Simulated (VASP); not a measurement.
A 71-atom supercell of ZnO (wurtzite) holds Al on the Zn site with a neighbouring O vacancy in charge state +0. It is relaxed twice, with the total moment held at 1 and at 3 μB. All values below come from PBE GGA, VASP's PBE PAW potentials (set 64) (plane waves; VASP 6.6.1). Numerical set-up: PREC = Normal, LREAL = Auto, ISYM = 0, EDIFF = 1E-5, 400 eV cut-off, 1×1×1 Γ-centred mesh, Gaussian smearing of 0.050 eV, potentials Zn O Al.

The supercell is sampled at Γ alone, which is coarse: total energies, pressure and levels can be off, energies of defects by several tenths of an eV, and more where electrons fill the conduction band.

Q: Which spin state lies lower, and by how much?

A: The state with 1 μB lies lower, by 2.85 eV in this cell at Γ alone. This isn't the splitting of an isolated defect: the 3 μB state has to fill a higher conduction level, and the spacing of these levels is set by the small cell.

The cell is a supercell with a defect, built from ZnO (wurtzite).
